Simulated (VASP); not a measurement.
# BeSnTe2 with PBE: from relaxation to properties, part 2 of 6

Aim: relax BeSnTe2, then compute properties on the relaxed cell. The cell is invented: it takes the structure of COD entry 1537798, SnS (space group 225 there), with some of its atoms replaced by other elements, volume scaled by an estimate. It may not be a known or stable phase.

VASP 6.6.1, plane waves and PAW; the level of theory is named at each step.

Still holding for the runs below: The k-mesh is coarse for a metal.

So far. Step 2 (Rough relaxation of the start cell): It ends with forces that vanish by symmetry and a pressure of -0.07 GPa.

### Step 3. Full relaxation (PBE)

Level of this step: PBE; plane waves and PAW (Te, Sn_d, Be); invented cell (VASP).

Properties are meant for the cell that this level of theory prefers, so cell and atoms are relaxed first (ISIF = 3) until forces and stress are small; EDIFFG sets the threshold.

File INCAR:

```
SYSTEM = BeSnTe2
PREC = Accurate
ENCUT = 400
EDIFF = 1E-06
NELM = 100
ISMEAR = -1
SIGMA = 0.05
LREAL = .FALSE.
ALGO = Normal
GGA = PE
NBANDS = 20
LORBIT = 11
LWAVE = .FALSE.
LCHARG = .FALSE.
KPAR = 2
IBRION = 2
NSW = 60
ISIF = 3
EDIFFG = -0.01
```

File POSCAR:

```
BeSnTe2
1.0
    4.2493141403      0.0000000000      0.0000000000
    0.0000000000      4.2493141403      0.0000000000
    0.0000000000      0.0000000000      5.9262631677
Te Sn Be
2 1 1
Direct
    0.5000000000      0.5000000000      0.5000000000
    0.0000000000      0.0000000000      0.0000000000
    0.0000000000      0.0000000000      0.5000000000
    0.5000000000      0.5000000000      0.0000000000
```

File KPOINTS:

```
Automatic mesh
0
Gamma
5 5 4
0 0 0
```

Potentials, in the order of the species: Te, Sn_d and Be (PBE family, release 64).

The run is started by

```sh
$ mpirun -np 2 vasp_std
```

What it wrote:

```text
[... set-up lines as in an earlier step ...]
 entering main loop
       N       E                     dE             d eps       ncg     rms          rms(c)
DAV:   1     0.167957842342E+03    0.16796E+03   -0.10635E+04   728   0.119E+03
DAV:   2     0.472528683529E+01   -0.16323E+03   -0.15759E+03   804   0.305E+02
DAV:   3    -0.126733873141E+02   -0.17399E+02   -0.16998E+02   876   0.977E+01
DAV:   4    -0.133241629694E+02   -0.65078E+00   -0.64438E+00   872   0.198E+01
DAV:   5    -0.133459814149E+02   -0.21818E-01   -0.21807E-01  1076   0.380E+00    0.683E+00
DAV:   6    -0.132912194177E+02    0.54762E-01   -0.13875E-01   928   0.247E+00    0.441E+00
DAV:   7    -0.132972462643E+02   -0.60268E-02   -0.71816E-02   940   0.180E+00    0.504E-01
DAV:   8    -0.132963069981E+02    0.93927E-03   -0.72177E-03   840   0.730E-01    0.281E-01
DAV:   9    -0.132963698259E+02   -0.62828E-04   -0.12965E-03   860   0.231E-01    0.109E-01
DAV:  10    -0.132964681556E+02   -0.98330E-04   -0.99800E-05   848   0.617E-02    0.322E-02
DAV:  11    -0.132964855624E+02   -0.17407E-04   -0.18321E-05   828   0.298E-02    0.125E-02
DAV:  12    -0.132964870844E+02   -0.15220E-05   -0.39601E-06   856   0.133E-02    0.544E-03
DAV:  13    -0.132964867956E+02    0.28883E-06   -0.39697E-07   512   0.350E-03
   1 F= -.13296487E+02 E0= -.13291443E+02  d E =-.132965E+02
 curvature:   0.00 expect dE= 0.000E+00 dE for cont linesearch  0.000E+00
 trial: gam= 0.00000 g(F)=  0.000E+00 g(S)=  0.126E-02 ort = 0.000E+00 (trialstep = 0.100E+01)
 search vector abs. value=  0.126E-02
 bond charge predicted
       N       E                     dE             d eps       ncg     rms          rms(c)
DAV:   1    -0.133004107096E+02   -0.39236E-02   -0.96421E-02   788   0.224E+00    0.288E-01
DAV:   2    -0.132982974324E+02    0.21133E-02   -0.46773E-03   812   0.548E-01    0.157E-01
DAV:   3    -0.132972621754E+02    0.10353E-02   -0.19919E-03   888   0.341E-01    0.439E-02
DAV:   4    -0.132972313647E+02    0.30811E-04   -0.31127E-04   840   0.117E-01    0.434E-02
DAV:   5    -0.132972287314E+02    0.26333E-05   -0.18104E-05   908   0.275E-02    0.318E-02
DAV:   6    -0.132972262281E+02    0.25034E-05   -0.32609E-06   772   0.152E-02    0.796E-03
DAV:   7    -0.132972258948E+02    0.33327E-06   -0.75399E-07   432   0.641E-03
   2 F= -.13297226E+02 E0= -.13291926E+02  d E =-.739099E-03
 trial-energy change:   -0.000739  1 .order   -0.000754   -0.001263   -0.000245
 step:   1.2701(harm=  1.2400)  dis= 0.00000  next Energy=   -13.297259 (dE=-0.772E-03)
 bond charge predicted
       N       E                     dE             d eps       ncg     rms          rms(c)
DAV:   1    -0.132974839259E+02   -0.25770E-03   -0.69878E-03   788   0.599E-01    0.773E-02
DAV:   2    -0.132973317001E+02    0.15223E-03   -0.33356E-04   836   0.156E-01    0.428E-02
DAV:   3    -0.132972573035E+02    0.74397E-04   -0.14916E-04   884   0.890E-02    0.121E-02
DAV:   4    -0.132972544287E+02    0.28749E-05   -0.22163E-05   836   0.309E-02    0.118E-02
DAV:   5    -0.132972541351E+02    0.29354E-06   -0.11686E-06   496   0.754E-03
   3 F= -.13297254E+02 E0= -.13291873E+02  d E =-.767340E-03
 curvature:  -0.61 expect dE=-0.854E-05 dE for cont linesearch -0.112E-08
 trial: gam= 0.01229 g(F)=  0.000E+00 g(S)=  0.140E-04 ort =-0.153E-05 (trialstep = 0.105E+01)
 search vector abs. value=  0.142E-04
 reached required accuracy - stopping structural energy minimisation
```

The job ended after 32 s (2 MPI ranks of Intel Xeon Platinum 8375C at 2.90GHz (Ice Lake), shared host; peak memory 0.36 GiB).

Parts of OUTCAR (step 3):

```text
  LATTYP: Found a simple tetragonal cell.
 ALAT       =     4.2493141403
 C/A-ratio  =     1.3946399282

The static configuration has the point symmetry D_4h.

 Found     18 irreducible k-points:

   k-points           NKPTS =     18   k-points in BZ     NKDIM =     18   number of bands    NBANDS=     20

   dimension x,y,z NGX =    28 NGY =   28 NGZ =   40
   dimension x,y,z NGXF=    56 NGYF=   56 NGZF=   80

   ENCUT  =  400.0 eV  29.40 Ry    5.42 a.u.   6.93  6.93  9.66*2*pi/ulx,y,z

   NELECT =      28.0000    total number of electrons

 E-fermi :   6.3324

 k-point     1 :       0.0000    0.0000    0.0000
  band No.  band energies     occupation
    ...
     11       2.9186      2.00000
     12       4.9517      2.00000
     13       5.1721      2.00000
     14       5.1721      2.00000
     15       5.9203      1.99947
     16       9.0105      0.00000
     17      10.8210      0.00000
     18      10.8210      0.00000
     19      11.0405      0.00000
     20      12.0059      0.00000

 k-point     2 :       0.2000    0.0000    0.0000
  band No.  band energies     occupation
    ...
     10       3.2769      2.00000
     11       3.2918      2.00000
     12       4.3850      2.00000
     13       4.4727      2.00000
     14       5.3716      2.00000
     15       7.4086      0.00000
     16       9.2883      0.00000
     17       9.4358      0.00000
     18      10.2346      0.00000
     19      10.9871      0.00000
    ...

  Total       -0.0216171     -0.0216171     -0.0150482      0.0000000      0.0000000      0.0000000
  in kB       -0.3231949     -0.3231949     -0.2249845      0.0000000      0.0000000      0.0000000
  external PRESSURE =      -0.2904581 kB  Pullay stress =       0.0000000 kB

  energy-cutoff  :      400.00
  volume of cell :      107.16
      direct lattice vectors                 reciprocal lattice vectors
     4.242888630  0.000000000  0.000000000     0.235688487  0.000000000  0.000000000
     0.000000000  4.242888630  0.000000000     0.000000000  0.235688487  0.000000000
     0.000000000  0.000000000  5.952772258     0.000000000  0.000000000  0.167988957

 POSITION                                       TOTAL-FORCE (eV/Angst)
 -----------------------------------------------------------------------------------
      2.12144      2.12144      2.97639         0.000000      0.000000      0.000000
      0.00000      0.00000      0.00000         0.000000      0.000000      0.000000
      0.00000      0.00000      2.97639         0.000000      0.000000      0.000000
      2.12144      2.12144      0.00000         0.000000      0.000000      0.000000
 -----------------------------------------------------------------------------------
    total drift:                               -0.000000      0.000000      0.000000

  FREE ENERGIE OF THE ION-ELECTRON SYSTEM (eV)
  ---------------------------------------------------
  free  energy   TOTEN  =       -13.2972541351 eV

  energy  without entropy=      -13.2864910028  energy(sigma->0) =      -13.29187257

 total charge
# of ion       s       p       d       tot
------------------------------------------
    1        1.383   1.976   0.040   3.399
    2        1.376   1.946   0.030   3.352
    3        1.316   0.871  10.014  12.200
    4        0.348   0.272   0.000   0.620
--------------------------------------------------
tot          4.422   5.065  10.084  19.571

[... 2 parts as in an earlier step ...]

[... 7 further parts left out ...]
```

CONTCAR:

```
BeSnTe2
   1.00000000000000
     4.2428886304987383    0.0000000000000000    0.0000000000000000
     0.0000000000000000    4.2428886304987383    0.0000000000000000
     0.0000000000000000    0.0000000000000000    5.9527722581911631
  Te              Sn              Be
     2     1     1
Direct
     0.5000000000000000    0.5000000000000000    0.5000000000000000
     0.0000000000000000    0.0000000000000000    0.0000000000000000
     0.0000000000000000    0.0000000000000000    0.5000000000000000
     0.5000000000000000    0.5000000000000000    0.0000000000000000
```

The steps of the relaxation:

| step | energy less that of the first step (eV) | largest force (eV/Å) | pressure (GPa) | volume (Å³) |
| --- | --- | --- | --- | --- |
| 1 | 0.0000 | 0.0000 | 0.05 | 107.01 |
| 2 | -0.0007 | 0.0000 | 0.00 | 107.13 |
| 3 | -0.0008 | 0.0000 | -0.03 | 107.16 |

| conventional cell, symmetrised | before | after | change |
| --- | --- | --- | --- |
| a (Å) | 4.249 | 4.243 | -0.2 % |
| b (Å) | 4.249 | 4.243 | -0.2 % |
| c (Å) | 5.926 | 5.953 | +0.4 % |
| volume (Å³/atom) | 26.75 | 26.79 | +0.1 % |

The relaxed structure:

```xyz
4
Lattice="4.2429 0.0000 0.0000 0.0000 4.2429 0.0000 0.0000 0.0000 5.9528" Properties=species:S:1:pos:R:3 pbc="T T T"
Te    2.1214    2.1214    2.9764
Te    0.0000    0.0000    0.0000
Sn    0.0000    0.0000    2.9764
Be    2.1214    2.1214    0.0000
```

This step gave:

| Quantity | Value |
| --- | --- |
| irreducible k-points | 18 |
| free energy (TOTEN) | -13.30 eV |
| energy at zero smearing | -13.29 eV |
| Fermi energy | 6.332 eV |
| pressure | -0.02905 GPa |
| SCF cycles over all ionic steps | 25 |

It ends with forces that vanish by symmetry and a pressure of -0.03 GPa.

### Step 4. Single point with fields (PBE)

A single point on the relaxed cell gives a clean self-consistent state, with density, ELF and potential written out.

INCAR, as its differences from that of step 3:

```diff
@@ -13,7 +13,5 @@
 LWAVE = .FALSE.
-LCHARG = .FALSE.
-KPAR = 2
-IBRION = 2
-NSW = 60
-ISIF = 3
-EDIFFG = -0.01
+LCHARG = .TRUE.
+ISIF = 2
+LELF = .TRUE.
+LVHAR = .TRUE.
```

File POSCAR:

```
BeSnTe2
1.0
    4.2428886305      0.0000000000      0.0000000000
    0.0000000000      4.2428886305      0.0000000000
    0.0000000000      0.0000000000      5.9527722582
Te Sn Be
2 1 1
Direct
    0.5000000000      0.5000000000      0.5000000000
    0.0000000000      0.0000000000      0.0000000000
    0.0000000000      0.0000000000      0.5000000000
    0.5000000000      0.5000000000      0.0000000000
```

KPOINTS is that of step 3.

The run is started by

```sh
$ mpirun -np 2 vasp_std
```

What it wrote:

```text
[banner, memory and clock lines left out]
running    2 mpi-ranks, on    1 nodes
 distrk:  each k-point on    2 cores,    1 groups
 distr:  one band on    1 cores,    2 groups

 POSCAR found type information on POSCAR TeSnBe
 POSCAR found :  3 types and       4 ions
 LDA part: xc-table for (Slater+PW92), standard interpolation
 POSCAR, INCAR and KPOINTS ok, starting setup
 FFT: planning ... GRIDC
 FFT: planning ... GRID_SOFT
 FFT: planning ... GRID
 WAVECAR not read
 entering main loop
       N       E                     dE             d eps       ncg     rms          rms(c)
DAV:   1     0.167277311070E+03    0.16728E+03   -0.10678E+04   724   0.118E+03
DAV:   2     0.444917956075E+01   -0.16283E+03   -0.15646E+03   780   0.302E+02
DAV:   3    -0.126961154305E+02   -0.17145E+02   -0.16761E+02   896   0.967E+01
DAV:   4    -0.133282219254E+02   -0.63211E+00   -0.62732E+00   888   0.197E+01
DAV:   5    -0.133480768890E+02   -0.19855E-01   -0.19847E-01  1044   0.366E+00    0.681E+00
DAV:   6    -0.132919192721E+02    0.56158E-01   -0.14247E-01   932   0.245E+00    0.440E+00
DAV:   7    -0.132978954822E+02   -0.59762E-02   -0.69686E-02   908   0.179E+00    0.542E-01
DAV:   8    -0.132971226887E+02    0.77279E-03   -0.67000E-03   860   0.705E-01    0.280E-01
DAV:   9    -0.132971719074E+02   -0.49219E-04   -0.12921E-03   872   0.235E-01    0.111E-01
DAV:  10    -0.132972697332E+02   -0.97826E-04   -0.10204E-04   844   0.618E-02    0.319E-02
DAV:  11    -0.132972864610E+02   -0.16728E-04   -0.17415E-05   828   0.288E-02    0.121E-02
DAV:  12    -0.132972881805E+02   -0.17195E-05   -0.41820E-06   880   0.134E-02    0.520E-03
DAV:  13    -0.132972878981E+02    0.28241E-06   -0.35504E-07   512   0.333E-03
   1 F= -.13297288E+02 E0= -.13291908E+02  d E =-.107608E-01
```

Wall time 13 s (2 MPI ranks); peak memory 0.29 GiB; 24 s of CPU time.

OUTCAR, selected parts (step 4):

```text
  LATTYP: Found a simple tetragonal cell.
 ALAT       =     4.2428886305
 C/A-ratio  =     1.4029998844

The static configuration has the point symmetry D_4h.

 Found     18 irreducible k-points:

   ENCUT  =  400.0 eV  29.40 Ry    5.42 a.u.   6.92  6.92  9.71*2*pi/ulx,y,z

   NELECT =      28.0000    total number of electrons

 E-fermi :   6.3324

 k-point     1 :       0.0000    0.0000    0.0000
  band No.  band energies     occupation
    ...
     11       2.9186      2.00000
     12       4.9516      2.00000
     13       5.1722      2.00000
     14       5.1722      2.00000
     15       5.9204      1.99947
     16       9.0105      0.00000
     17      10.8211      0.00000
     18      10.8211      0.00000
     19      11.0404      0.00000
     20      12.0059      0.00000

 k-point     2 :       0.2000    0.0000    0.0000
  band No.  band energies     occupation
    ...
     10       3.2769      2.00000
     11       3.2918      2.00000
     12       4.3849      2.00000
     13       4.4726      2.00000
     14       5.3717      2.00000
     15       7.4087      0.00000
     16       9.2883      0.00000
     17       9.4357      0.00000
     18      10.2345      0.00000
     19      10.9871      0.00000
    ...

  Total       -0.0109654     -0.0109654     -0.0125062      0.0000000      0.0000000      0.0000000
  in kB       -0.1639425     -0.1639425     -0.1869797      0.0000000      0.0000000      0.0000000
  external PRESSURE =      -0.1716216 kB  Pullay stress =       0.0000000 kB

  energy-cutoff  :      400.00
  volume of cell :      107.16
      direct lattice vectors                 reciprocal lattice vectors
     4.242888631  0.000000000  0.000000000     0.235688487  0.000000000  0.000000000
     0.000000000  4.242888631  0.000000000     0.000000000  0.235688487  0.000000000
     0.000000000  0.000000000  5.952772258     0.000000000  0.000000000  0.167988957

  FREE ENERGIE OF THE ION-ELECTRON SYSTEM (eV)
  ---------------------------------------------------
  free  energy   TOTEN  =       -13.2972878981 eV

  energy  without entropy=      -13.2865271079  energy(sigma->0) =      -13.29190750

 total charge
# of ion       s       p       d       tot
------------------------------------------
    1        1.383   1.976   0.040   3.399
    2        1.376   1.946   0.030   3.352
    3        1.316   0.871  10.014  12.200
    4        0.348   0.272   0.000   0.620
--------------------------------------------------
tot          4.422   5.065  10.084  19.572

[... 5 parts as in an earlier step ...]

[... 6 further parts left out ...]
```

This step gave:

| Item | Value |
| --- | --- |
| SCF cycles | 13 |
| pressure | -0.01716 GPa |

Valence electrons inside each PAW sphere by angular momentum. Sphere charges, by row:

| atom | s (e) | p (e) | d (e) | tot (e) |
| --- | --- | --- | --- | --- |
| Te1 | 1.383 | 1.976 | 0.04 | 3.399 |
| Te2 | 1.376 | 1.946 | 0.03 | 3.352 |
| Sn3 | 1.316 | 0.871 | 10.01 | 12.2 |
| Be4 | 0.348 | 0.272 | 0 | 0.62 |

Valence density in the ac plane at fractional y = 0.000, with atoms of Te and Sn within 0.2 Å of it. It is the smooth field of the valence electrons, not physical close to the nuclei.

Ten steps, logarithmic in the rise over the least value, from '_' (0 e/Å³) to '@' (11 e/Å³), each cell a mean:
```
::--======----------======--
========--------------======
======----------------======
====--------------------====
==------------------------==
====--------------------====
++++==------------------==++
%%##++==--------------==**##
@@%%**==------------==++##@@
@@@@##==------------==++%%@@
%%%%**==--------------==##%%
****====--------------==++**
====--------------------====
====----------------------==
====----------------------==
======------------------====
========--------------======
----====------------======--
__--======----------======::
```
Columns run along a (4.2 Å), rows up along c (6.0 Å). Atoms in or near the plane, at fractional coordinates: Te at (0.00, 0.00), Sn at (0.00, 0.50).

ELF in the ac plane at fractional y = 0.000, with atoms of Te and Sn within 0.2 Å of it. It is the smooth field of the valence electrons, not physical close to the nuclei.

Values, 19 rows by 14 columns, each cell a mean:
```
0.61 0.71 0.82 0.83 0.75 0.45 0.17 0.09 0.24 0.59 0.79 0.84 0.78 0.67
0.76 0.79 0.83 0.80 0.68 0.37 0.13 0.07 0.19 0.50 0.74 0.82 0.82 0.78
0.83 0.82 0.79 0.70 0.51 0.22 0.08 0.05 0.11 0.33 0.59 0.74 0.81 0.83
0.76 0.73 0.63 0.47 0.27 0.10 0.04 0.03 0.05 0.15 0.34 0.54 0.68 0.74
0.55 0.51 0.41 0.26 0.13 0.05 0.02 0.02 0.03 0.07 0.17 0.32 0.46 0.53
0.40 0.38 0.33 0.24 0.13 0.06 0.03 0.03 0.04 0.08 0.17 0.28 0.35 0.39
0.44 0.43 0.38 0.30 0.21 0.10 0.05 0.05 0.06 0.13 0.25 0.33 0.41 0.44
0.20 0.28 0.41 0.37 0.28 0.16 0.09 0.07 0.10 0.21 0.31 0.41 0.37 0.24
0.20 0.14 0.33 0.41 0.31 0.19 0.11 0.09 0.13 0.24 0.34 0.42 0.24 0.13
0.32 0.13 0.31 0.41 0.31 0.20 0.11 0.09 0.13 0.25 0.35 0.42 0.22 0.14
0.15 0.21 0.39 0.39 0.29 0.17 0.10 0.08 0.11 0.22 0.32 0.42 0.32 0.18
0.37 0.40 0.41 0.33 0.24 0.12 0.07 0.06 0.08 0.17 0.28 0.36 0.42 0.39
0.42 0.39 0.33 0.26 0.15 0.07 0.04 0.03 0.04 0.09 0.19 0.29 0.36 0.41
0.46 0.43 0.36 0.24 0.12 0.05 0.03 0.02 0.03 0.07 0.15 0.28 0.39 0.44
0.70 0.66 0.55 0.38 0.20 0.07 0.03 0.02 0.04 0.11 0.26 0.45 0.60 0.68
0.82 0.80 0.75 0.63 0.42 0.17 0.06 0.04 0.08 0.26 0.50 0.68 0.78 0.81
0.81 0.82 0.82 0.77 0.63 0.32 0.11 0.06 0.16 0.44 0.69 0.80 0.82 0.81
0.66 0.74 0.82 0.83 0.73 0.43 0.16 0.09 0.22 0.57 0.78 0.84 0.80 0.71
0.53 0.67 0.81 0.84 0.77 0.48 0.18 0.10 0.26 0.62 0.81 0.84 0.77 0.61
```
Columns run along a (4.2 Å), rows up along c (6.0 Å). Atoms in or near the plane, at fractional coordinates: Te at (0.00, 0.00), Sn at (0.00, 0.50).

Electrostatic potential energy in the ac plane at fractional y = 0.000, with atoms of Te and Sn within 0.2 Å of it. With pseudopotentials it is smooth inside the atoms' cores, unlike the true potential.

Values in eV, 19 rows by 14 columns, each cell a mean:
```
-94 -87 -58 -19  -2   2   3   4   3   1  -5 -31 -72 -91
-76 -65 -35  -9  -1   3   4   4   3   2  -3 -16 -48 -70
-33 -24  -9  -2   1   3   4   4   4   3   0  -4 -15 -28
 -6  -5  -2   1   2   3   4   4   4   3   2   0  -3  -5
 -2  -2   0   1   3   3   4   4   4   3   2   1  -1  -2
 -8  -5  -2   0   2   3   3   3   3   2   1  -1  -3  -6
-35 -26 -11  -3   0   2   3   3   3   2  -1  -4 -17 -30
-79 -66 -36 -10  -1   1   2   3   2   0  -3 -18 -49 -72
-94 -88 -55 -19  -3   1   2   2   2   0  -6 -30 -71 -92
-95 -91 -60 -22  -3   1   2   2   2   0  -7 -33 -75 -94
-88 -76 -44 -14  -2   1   2   3   2   0  -4 -23 -58 -81
-53 -42 -20  -5   0   2   3   3   2   1  -2  -9 -29 -47
-13  -9  -3  -1   1   3   3   3   3   2   1  -2  -5 -11
 -3  -2  -1   1   2   3   3   4   3   3   2   1  -1  -2
 -3  -3  -1   1   3   3   4   4   4   3   2   1  -1  -3
-20 -14  -5  -1   2   3   4   4   4   3   1  -2  -8 -16
-62 -50 -24  -6   0   3   4   4   3   2  -1 -10 -35 -56
-91 -82 -52 -16  -2   2   3   4   3   1  -5 -27 -66 -87
-95 -92 -64 -23  -3   2   3   4   3   1  -7 -37 -78 -94
```
Columns run along a (4.2 Å; values clipped at the 3rd and 97th percentile), rows up along c (6.0 Å). Atoms in or near the plane, at fractional coordinates: Te at (0.00, 0.00), Sn at (0.00, 0.50).

In this run the pressure is -0.02 GPa, small enough to go on.

[end of part 2 of 6]

[Lines on the potential files, build, host, timing and source positions are cut from VASP's logs without a mark.]

[Logs are printed without paths, hosts, clocks, repeated set-up lines and the standing remarks that a program may print on its own settings, such as how far it seeks lower states.]

[Hosts, paths, dates, database ids (printed as entryN), source tags and the programs' standing remarks are cut or masked in the printed files.]

[A measured line is paired with the nearest computed mode of its activity, which favours agreement.]

[In band tables of VASP the shares of atoms and orbitals are scaled to a sum of 1 inside the atoms' spheres.]
